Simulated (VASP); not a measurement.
## InAs: the band gap up a ladder of functionals

Wanted: bands and gap of InAs from one functional after another. The levels: LDA, PBEsol, PBE, r2SCAN, TB-mBJ, LAK, HSE06, HSEsol, PBE + SOC, HSE06 + SOC and TB-mBJ + SOC. LASPH is on for some levels and off for others; the table marks which. The start is a cell from a database of measured crystal structures.

Main program and level: VASP 6.6.1; LDA; plane waves and PAW (In_d, As), in the first sound run; inputs show where later runs differ.

**1. The structure**

The structure is cubic, space group F-43m (No. 216). Conventional cell: a = 6.058 Å, b = 6.058 Å, c = 6.058 Å, α = 90.00°, β = 90.00°, γ = 90.00°. Nearest to In lie 4 As at 2.62 Å. Nearest to As lie 4 In at 2.62 Å. Farther neighbours are not listed.

**2. Bands with LDA, k 4×4×4**

Levels along the symmetry lines show where the bands peak and cross; KPOINTS_OPT computes them in the converged potential. LDA, the lowest rung, knows the local density alone.

INCAR

```
SYSTEM = InAs
PREC = Accurate
ENCUT = 400
EDIFF = 1E-06
NELM = 100
ISMEAR = 0
SIGMA = 0.02
LREAL = .FALSE.
ALGO = Normal
GGA = CA
NBANDS = 21
LORBIT = 11
LWAVE = .FALSE.
LCHARG = .FALSE.
KPAR = 4
```

POSCAR

```
InAs
1.0
    0.0000000000      3.0290000000      3.0290000000
    3.0290000000      0.0000000000      3.0290000000
    3.0290000000      3.0290000000      0.0000000000
In As
1 1
Direct
    0.0000000000      0.0000000000      0.0000000000
    0.2500000000      0.2500000000      0.2500000000
```

KPOINTS

```
Automatic mesh
0
Gamma
4 4 4
0 0 0
```

KPOINTS_OPT

```
Line mode
16
Line-mode
Reciprocal
  0.00000000   0.00000000   0.00000000 GAMMA
  0.50000000   0.00000000   0.50000000 X

  0.50000000   0.00000000   0.50000000 X
  0.50000000   0.25000000   0.75000000 W

  0.50000000   0.25000000   0.75000000 W
  0.37500000   0.37500000   0.75000000 K

  0.37500000   0.37500000   0.75000000 K
  0.00000000   0.00000000   0.00000000 GAMMA

  0.00000000   0.00000000   0.00000000 GAMMA
  0.50000000   0.50000000   0.50000000 L

  0.50000000   0.50000000   0.50000000 L
  0.62500000   0.25000000   0.62500000 U

  0.62500000   0.25000000   0.62500000 U
  0.50000000   0.25000000   0.75000000 W

  0.50000000   0.25000000   0.75000000 W
  0.50000000   0.50000000   0.50000000 L

  0.50000000   0.50000000   0.50000000 L
  0.37500000   0.37500000   0.75000000 K

  0.62500000   0.25000000   0.62500000 U
  0.50000000   0.00000000   0.50000000 X
```

PAW data sets: In_d and As (PBE family, release 64).

Command:

```console
$ mpirun -np 4 vasp_std
```

What it wrote:

```text
[banner, memory and clock lines left out]
running    4 mpi-ranks, on    1 nodes
 distrk:  each k-point on    1 cores,    4 groups
 distr:  one band on    1 cores,    1 groups

 POSCAR found type information on POSCAR InAs
 POSCAR found :  2 types and       2 ions
|                                                                             |
|               ----> ADVICE to this user running VASP <----                  |
|                                                                             |
|     You enforced a specific xc type in the INCAR file but a different       |
|     [... a line on the potential file left out ...]
|     I HOPE YOU KNOW WHAT YOU ARE DOING!                                     |
|                                                                             |

 LDA part: xc-table for (Slater(with rela. corr.)+CA(PZ))
 , standard interpolation
 POSCAR, INCAR and KPOINTS ok, starting setup
 FFT: planning ... GRIDC
 FFT: planning ... GRID_SOFT
 FFT: planning ... GRID
 WAVECAR not read
 entering main loop
       N       E                     dE             d eps       ncg     rms          rms(c)
DAV:   1     0.115169063462E+03    0.11517E+03   -0.66333E+03   336   0.787E+02
DAV:   2     0.845091778999E+00   -0.11432E+03   -0.10734E+03   356   0.231E+02
DAV:   3    -0.904216210852E+01   -0.98873E+01   -0.97732E+01   371   0.666E+01
DAV:   4    -0.931110189954E+01   -0.26894E+00   -0.26852E+00   406   0.110E+01
DAV:   5    -0.932202023799E+01   -0.10918E-01   -0.10917E-01   492   0.216E+00    0.475E+00
DAV:   6    -0.897480166977E+01    0.34722E+00   -0.36785E-01   516   0.105E+01    0.249E+00
DAV:   7    -0.893130855119E+01    0.43493E-01   -0.97167E-02   504   0.277E+00    0.648E-01
DAV:   8    -0.892730098661E+01    0.40076E-02   -0.14636E-02   429   0.100E+00    0.333E-01
DAV:   9    -0.892718021533E+01    0.12077E-03   -0.11740E-03   432   0.204E-01    0.164E-01
DAV:  10    -0.892720932188E+01   -0.29107E-04   -0.90800E-05   484   0.104E-01    0.707E-02
DAV:  11    -0.892721112552E+01   -0.18036E-05   -0.22843E-05   407   0.769E-02    0.522E-02
DAV:  12    -0.892721015134E+01    0.97418E-06   -0.16242E-06   374   0.136E-02
   1 F= -.89272102E+01 E0= -.89269691E+01  d E =-.482070E-03
 Start KPOINTS_OPT (optional k-point list driver)
k-point batch [1-8\160]
       N       E                     dE             ncg
DAV:   1     0.303992160105E+03   -0.57308E+03      341
DAV:   2    -0.692466776492E+03   -0.99646E+03      376
DAV:   3    -0.771332853721E+03   -0.78866E+02      366
DAV:   4    -0.773469664786E+03   -0.21368E+01      396
DAV:   5    -0.773585363795E+03   -0.11570E+00      518
DAV:   6    -0.773587399096E+03   -0.20353E-02      427
DAV:   7    -0.773587457619E+03   -0.58523E-04      516
DAV:   8    -0.773587458040E+03   -0.42084E-06      310
[...]
k-point batch [153-160\160]
       N       E                     dE             ncg
DAV:   1     0.141405098634E+03   -0.43911E+04      341
DAV:   2    -0.791282238076E+03   -0.93269E+03      359
DAV:   3    -0.866366345317E+03   -0.75084E+02      457
DAV:   4    -0.868099417204E+03   -0.17331E+01      416
DAV:   5    -0.868170041770E+03   -0.70625E-01      484
DAV:   6    -0.868171983552E+03   -0.19418E-02      456
DAV:   7    -0.868172019155E+03   -0.35603E-04      479
DAV:   8    -0.868172019621E+03   -0.46529E-06      384
```

Elapsed: 22 s, on 4 MPI ranks of AMD EPYC 7R43, shared host; peak memory 0.49 GiB; 83 s of CPU time.

Lines that name or quote the potential files are left out of all logs, and their timing lines are given in words.

OUTCAR, selected parts (step 2):

```text
ion  position               nearest neighbor table
   1  0.000  0.000  0.000-   2 2.62   2 2.62   2 2.62   2 2.62
   2  0.250  0.250  0.250-   1 2.62   1 2.62   1 2.62   1 2.62

  LATTYP: Found a face centered cubic cell.
 ALAT       =     6.0580000000

 Subroutine GETGRP returns: Found 24 space group operations
 (whereof 24 operations were pure point group operations)

The static configuration has the point symmetry T_d .

 Found      8 irreducible k-points:

   k-points           NKPTS =      8   k-points in BZ     NKDIM =      8   number of bands    NBANDS=     21

   dimension x,y,z NGX =    28 NGY =   28 NGZ =   28
   dimension x,y,z NGXF=    56 NGYF=   56 NGZF=   56

   ENCUT  =  400.0 eV  29.40 Ry    5.42 a.u.   6.99  6.99  6.99*2*pi/ulx,y,z

   NELECT =      18.0000    total number of electrons

 k-points in reciprocal lattice and weights: Automatic mesh
   0.00000000  0.00000000  0.00000000       0.016
   0.25000000  0.00000000  0.00000000       0.125
   0.50000000  0.00000000  0.00000000       0.062
   0.25000000  0.25000000  0.00000000       0.094
   0.50000000  0.25000000  0.00000000       0.375
  -0.25000000  0.25000000  0.00000000       0.188
   0.50000000  0.50000000  0.00000000       0.047
  -0.25000000  0.50000000  0.25000000       0.094

 average (electrostatic) potential at core
       1 -96.5031       2 -49.3927

 E-fermi :   4.2125

 k-point     1 :       0.0000    0.0000    0.0000
  band No.  band energies     occupation
    ...
      6      -7.6783      2.00000
      7       3.7696      2.00000
      8       4.2064      1.33334
      9       4.2064      1.33334
     10       4.2064      1.33332
     11       7.9866      0.00000
     12       7.9866      0.00000
     13       7.9866      0.00000
     14      11.4236      0.00000
     15      13.8829      0.00000
    ...

 k-point     2 :       0.2500    0.0000    0.0000
  band No.  band energies     occupation
    ...
      5     -10.0160      2.00000
      6      -7.0731      2.00000
      7       0.4239      2.00000
      8       3.6254      2.00000
      9       3.6254      2.00000
     10       5.2713      0.00000
     11       8.7074      0.00000
     12       8.7074      0.00000
     13       9.2086      0.00000
     14      12.3313      0.00000
    ...

 k-point     3 :       0.5000    0.0000    0.0000
  band No.  band energies     occupation
    ...
      5     -10.0090      2.00000
      6      -6.2016      2.00000
      7      -1.6384      2.00000
      8       3.2044      2.00000
      9       3.2044      2.00000
     10       4.9736      0.00000
     11       8.7728      0.00000
     12       8.7728      0.00000
     13      10.8533      0.00000
     14      13.0085      0.00000
    ...

  Total       -0.0419647     -0.0419647     -0.0419647      0.0000000     -0.0000000     -0.0000000
  in kB       -1.2096706     -1.2096706     -1.2096706      0.0000000     -0.0000000     -0.0000000
  external PRESSURE =      -1.2096706 kB  Pullay stress =       0.0000000 kB

  energy-cutoff  :      400.00
  volume of cell :       55.58
      direct lattice vectors                 reciprocal lattice vectors
     0.000000000  3.029000000  3.029000000    -0.165070981  0.165070981  0.165070981
     3.029000000  0.000000000  3.029000000     0.165070981 -0.165070981  0.165070981
     3.029000000  3.029000000  0.000000000     0.165070981  0.165070981 -0.165070981

 POSITION                                       TOTAL-FORCE (eV/Angst)
 -----------------------------------------------------------------------------------
      0.00000      0.00000      0.00000         0.000000      0.000000      0.000000
      1.51450      1.51450      1.51450        -0.000000     -0.000000     -0.000000
 -----------------------------------------------------------------------------------
    total drift:                               -0.000000     -0.000000     -0.000000

  FREE ENERGIE OF THE ION-ELECTRON SYSTEM (eV)
  ---------------------------------------------------
  free  energy   TOTEN  =        -8.9272101513 eV

  energy  without entropy=       -8.9267280816  energy(sigma->0) =       -8.92696912

 total charge
# of ion       s       p       d       tot
------------------------------------------
    1        0.851   0.745   9.893  11.489
    2        1.227   1.573   0.021   2.821
--------------------------------------------------
tot          2.078   2.318   9.914  14.310

[... 3 further parts left out ...]
```

The k-mesh is coarse for a metal. Spin-orbit coupling is off here; it can split and shift levels that hold much weight on In by tenths of an eV or more. The PAW data sets were made with PBE, though LDA sets exist; this is a small mismatch. The electron count would fill whole bands, but the bands touch or overlap. That can be a semimetal, a small gap that the functional closes or, with several bands partly filled, an ordinary metal.

This step gave:

* SCF cycles: 12
* electrons: 18
* bands: 21
* irreducible k-points: 8
* symmetry operations: 24
* free energy (TOTEN): -8.927 eV
* energy at zero smearing: -8.927 eV
* Fermi energy: 4.213 eV
* pressure: -0.1210 GPa
* metallic, judged on the points sampled: yes

Electronic bands along the path, in eV, zero at the Fermi level; # counts the bands kept in this run:

| point | #1 | #2 | #3 | #4 | #5 | #6 | #7 |
| --- | --- | --- | --- | --- | --- | --- | --- |
| Γ | -0.44 | -0.01 | -0.01 | -0.01 | 3.77 | 3.77 | 3.77 |
| 0.47 of the way | -3.58 | -1.34 | -1.34 | 2.22 | 2.59 | 5.90 | 5.90 |
| X | -5.94 | -2.35 | -2.35 | 1.38 | 1.92 | 8.96 | 9.07 |
| 0.47 of the way | -5.88 | -2.66 | -2.64 | 2.21 | 2.68 | 7.35 | 7.63 |
| W | -5.80 | -2.99 | -2.92 | 4.09 | 4.17 | 4.81 | 5.92 |
| 0.47 of the way | -5.80 | -3.21 | -2.45 | 2.86 | 4.18 | 5.80 | 6.52 |
| K | -5.80 | -3.32 | -1.98 | 1.95 | 4.14 | 7.11 | 7.28 |
| 0.47 of the way | -4.38 | -2.25 | -0.69 | 2.27 | 4.47 | 4.79 | 4.94 |
| Γ | -0.44 | -0.01 | -0.01 | -0.01 | 3.77 | 3.77 | 3.77 |
| 0.47 of the way | -3.56 | -0.54 | -0.54 | 1.08 | 4.45 | 4.45 | 4.81 |
| L | -5.85 | -1.01 | -1.01 | 0.76 | 4.56 | 4.56 | 6.64 |
| 0.47 of the way | -5.75 | -2.49 | -1.38 | 2.10 | 4.19 | 5.43 | 6.71 |
| U | -5.80 | -3.32 | -1.98 | 1.95 | 4.14 | 7.11 | 7.28 |
| 0.47 of the way | -5.80 | -3.24 | -2.36 | 2.67 | 4.18 | 5.98 | 6.64 |
| W | -5.80 | -2.99 | -2.92 | 4.09 | 4.17 | 4.81 | 5.92 |
| 0.47 of the way | -5.71 | -2.89 | -1.76 | 2.77 | 3.91 | 5.67 | 7.01 |
| L | -5.85 | -1.01 | -1.01 | 0.76 | 4.56 | 4.56 | 6.64 |
| 0.47 of the way | -5.75 | -2.49 | -1.38 | 2.10 | 4.19 | 5.43 | 6.71 |
| K | -5.80 | -3.32 | -1.98 | 1.95 | 4.14 | 7.11 | 7.28 |
| jump to U | -5.80 | -3.32 | -1.98 | 1.95 | 4.14 | 7.11 | 7.28 |
| 0.47 of the way | -5.90 | -2.82 | -2.24 | 1.68 | 2.63 | 7.99 | 8.34 |
| X | -5.94 | -2.35 | -2.35 | 1.38 | 1.92 | 8.96 | 9.07 |

Of the projections kept (In, As), the largest for each band there, as a share of the weight inside these atoms' spheres; weight between the spheres isn't counted:

| point | #1 | #2 | #3 | #4 | #5 | #6 | #7 |
| --- | --- | --- | --- | --- | --- | --- | --- |
| Γ | In 0.53 | As 0.77 | As 0.77 | As 0.77 | In 0.83 | In 0.83 | In 0.83 |
| X | In 0.75 | As 0.62 | As 0.62 | In 0.69 | In 0.62 | As 0.84 | In 0.53 |
| W | In 0.76 | As 0.62 | As 0.56 | As 0.58 | As 0.71 | In 0.72 | In 0.73 |
| K | In 0.75 | As 0.58 | As 0.63 | In 0.65 | As 0.58 | In 0.61 | In 0.54 |
| Γ | In 0.53 | As 0.77 | As 0.77 | As 0.77 | In 0.83 | In 0.83 | In 0.83 |
| L | In 0.66 | As 0.68 | As 0.68 | In 0.63 | In 0.71 | In 0.71 | As 0.69 |

The electronic bands as a text plot (rows in eV, shown from -5.9 to 6.6 only):

```
    6.3 |    *      ** *  *             *    *  ** *        *
    5.8 |             **   *           *          *  *     *
    5.3 |   *        *      * *       *     *    * ** *   *
    4.7 |  *          *  ***** *      ****** **   *    ***  *
    4.2 | *           ***     ***   **     **  ****** ** *** *
    3.7 |*           **        *****             * * *        *
    3.2 | **        *                               *
    2.6 |   ***    *   *   **                   *    *         *
    2.1 |   ** *****    ***  **             ****      *    ***  *
    1.6 |  *  *****            *           *           *  *   ***
    1.1 | *                     *   ****                 *
    0.6 |*                       * *    ***             *
    0.0 |*                      ****
   -0.5 | **                 **** * ***
   -1.0 |*  *               *  * * *   *****           ****
   -1.5 | *  **           **  *            ***       *** * **
   -2.0 |  *   **       **   *  *   *         ***   * *   *  ***
   -2.6 |        ****  *                    *    * * *     *   **
   -3.1 |   *       *****  **  *     *       * ******       * *
   -3.6 |                **   *               *              *
   -4.1 |    *                        *
   -4.6 |     *              *         *
   -5.2 |      *           **
   -5.7 |       ***********             *************************
         Γ       X    W  K        Γ      L     U  W     L   K|U X
```

There is no gap at this level: valence and conduction bands touch or overlap by little, or lie apart by less than the smearing. Semilocal levels underestimate gaps, so a small one may be lost here.

[end of part 1 of 6]

[Lines on the potential files, build, host, timing and source positions are cut from VASP's logs without a mark.]

[Logs are printed without paths, hosts, clocks, repeated set-up lines and the standing remarks that a program may print on its own settings, such as how far it seeks lower states.]

[Hosts, paths, dates, database ids (printed as entryN), source tags and the programs' standing remarks are cut or masked in the printed files.]

[A measured line is paired with the nearest computed mode of its activity, which favours agreement.]

[In band tables of VASP the shares of atoms and orbitals are scaled to a sum of 1 inside the atoms' spheres.]
